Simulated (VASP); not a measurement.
Crystal: WCl5.

```
W Cl
1.0
    -4.36959    4.36959    2.57633
     4.36959   -4.36959    2.57633
     4.36959    4.36959   -2.57633
W Cl
1 5
Direct
  0.00000 0.00000 0.00000
  0.50000 0.25692 0.75692
  0.50000 0.74308 0.24308
  0.74308 0.50000 0.24308
  0.25692 0.50000 0.75692
  0.50000 0.50000 0.00000
```

The cell was built by a generator and needn't be a form met in nature.

- Program: VASP 6.6.1
- Task: relaxation of cell and atoms
- Functional: PBE
- Potentials or basis: VASP PAW PBE potentials, release 64 (W_sv, Cl)
- Cutoff: 520 eV
- k mesh: 3 × 3 × 3
- Occupations: gaussian, width 0.15 eV
- Spin: no spin polarisation

At the start: pressure 4.5 GPa; volume 32.79 Å³/atom.

Question: Where does the relaxation end?

Answer: Over 8 steps the energy falls by 593.9 meV/atom and the volume is 34.70 Å³/atom (+5.8 %); space group I4/mmm (No. 139, to 0.05 Å).

Step by step:
| step | energy change (eV) | largest force (eV/Å) | pressure (GPa) | volume (Å³) |
| --- | --- | --- | --- | --- |
| 1 | 0.0000 | 2.1891 | 4.48 | 196.76 |
| 2 | -1.4971 | 0.5155 | -2.05 | 223.20 |
| 3 | -1.8528 | 0.2104 | -3.39 | 235.63 |
| 4 | -2.1606 | 0.2597 | -4.39 | 260.73 |
| 5 | -2.9680 | 0.5515 | -1.18 | 247.73 |
| 6 | -3.0999 | 0.4417 | -2.31 | 250.98 |
| 7 | -3.3235 | 0.3299 | -1.85 | 236.51 |
| 8 | -3.5631 | 0.0605 | -0.17 | 208.20 |

Final structure:
```
CELL_PARAMETERS angstrom
-4.94838 4.94838 2.12567
4.94838 -4.94838 2.12567
4.94838 4.94838 -2.12567
ATOMIC_POSITIONS crystal
W 0.00000 0.00000 0.00000
Cl 0.50000 0.23156 0.73156
Cl 0.50000 0.76844 0.26844
Cl 0.76844 0.50000 0.26844
Cl 0.23156 0.50000 0.73156
Cl 0.50000 0.50000 0.00000
```

Timing: the PBE cell relaxation behind this (6 atoms in its input) took 4.4 min on one MPI rank of Intel Xeon Platinum 8559C (Emerald Rapids). The command was `mpirun -np 1 vasp_std > vasp.out`. The host was shared with other jobs, which can slow a run.
